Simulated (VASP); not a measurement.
Here is the system:

```yaml
crystal:
  lattice:
    - [1.82424, -3.15968, 0.00000]
    - [1.82424, 3.15968, 0.00000]
    - [0.00000, 0.00000, 6.55704]
  atoms:
    - { symbol: Hf, position: [0.00000, 0.00000, 0.00000] }
    - { symbol: S, position: [0.31278, 0.64611, 0.21993] }
    - { symbol: S, position: [0.66667, 0.33333, 0.78007] }
```

These are PBE GGA, VASP's PBE PAW potentials (set 64) (plane waves; VASP 6.6.1) values and carry that method's errors. Settings: 480 eV cut-off, 6×6×4 Γ-centred mesh, Gaussian smearing of 0.050 eV, potentials Hf_pv S.

Without a dispersion term in the relaxation, distances and binding between the weakly bound layers, chains or molecules are unreliable, and so is what depends on them.

Q: Give the force on each atom (eV/Å).

A: 
| atom | Fx | Fy | Fz |
|---|---|---|---|
| Hf1 | -0.122 | -0.029 | -0.046 |
| S2 | 0.341 | 0.031 | 0.036 |
| S3 | -0.219 | -0.003 | 0.010 |

Q: Give the stress tensor in GPa (positive for a compressed cell).

A: 
```
 0.02   0.54   1.70
 0.54  -0.03   0.10
 1.70   0.10   0.18
```
The pressure is its mean diagonal, 0.06 GPa.

The compound is HfS2 in the 1T layered structure. This cell was strained or had an atom moved on purpose.
